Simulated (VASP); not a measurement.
Calculation: LDA (Ceperley-Alder, Perdew-Zunger), VASP's LDA PAW potentials (set 64) (plane waves; VASP).

Input for VASP

POSCAR:
```
NbO2
1
    4.9148402921     0.0000000000     0.0000000000
    0.0000000000     4.9148402921     0.0000000000
    0.0000000000     0.0000000000     2.8351304184
Nb O
2 4
Direct
  0.5000000000   0.5000000000   0.5000000000
  0.0000000000   1.0000000000   1.0000000000
  0.7144344188   0.7144344188   1.0000000000
  0.2855655812   0.2855655812   0.0000000000
  0.7855655812   0.2144344188   0.5000000000
  0.2144344188   0.7855655812   0.5000000000
```

INCAR:
```
ALGO  =  Normal
EDIFF  =  1E-6
EDIFFG  =  -0.02
ENCUT  =  520
IBRION  =  2
ISIF  =  3
ISMEAR  =  1
LASPH  =  .TRUE.
LCHARG  =  .FALSE.
LMAXMIX  =  4
LREAL  =  .FALSE.
LWAVE  =  .FALSE.
NELM  =  100
NSW  =  60
PREC  =  Accurate
SIGMA  =  0.1
SYSTEM  =  NbO2
```

File KPOINTS:
```
K-points
0
Gamma
6 6 10
```

POTCAR, in this order: Nb_sv O (LDA.64 set). Program: vasp_std.

Task: What will the output report for the number of irreducible k-points (NKPTS), number of bands (NBANDS), largest plane-wave count, number of space-group operations, FFT grid (NGX, NGY, NGZ)?

Result: 
The number of irreducible k-points (NKPTS) is 60 and the number of bands (NBANDS) is 30. The largest plane-wave count is 1872 and the number of space-group operations is 16. The FFT grid (NGX, NGY, NGZ) is 40 × 40 × 24.

The structure comes from a computed database's NbO2 entry (P4_2/mnm); how it stands against other phases isn't given here. This run relaxes it. Symmetry was kept, so distortions that lower it aren't found. The start is the result of an earlier pass.
